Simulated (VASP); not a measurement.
## KNbO₃ (space group R3m): computed properties

Computed with PBEsol GGA, VASP's PBE PAW potentials (set 64) (plane waves; VASP).

| Quantity | Value |
|---|---|
| space group | R3m (160) |
| cell | a = b = 5.6574 Å, c = 6.9477 Å, α = β = 90.00°, γ = 120.00° |
| volume per atom | 12.84 Å^3/atom |
| band gap (over mesh and band path) | 2.14 eV |
| smallest direct gap (over mesh and band path) | 3.01 eV |
| band-edge character without spin-orbit coupling | indirect, T to Γ |
| band gap with spin-orbit coupling | 2.11 eV |
| density | 4.66 g/cm³ |
| mean ε∞ (independent particles) | 5.85 |

```xyz
5
Lattice="2.8287 1.6331 2.3159 -2.8287 1.6331 2.3159 0.0000 -3.2663 2.3159" Properties=species:S:1:pos:R:3 pbc="T T T"
K      0.0000     0.0000     6.8487
Nb     0.0000     0.0000     3.4464
O      1.4102     0.8142     4.4273
O     -1.4102     0.8142     4.4273
O      0.0000    -1.6284     4.4273
```

The structure comes from a computed database's KNbO3 entry (R3m); how it stands against other phases isn't given here. It was relaxed first. Symmetry was kept, so distortions that lower it aren't found.
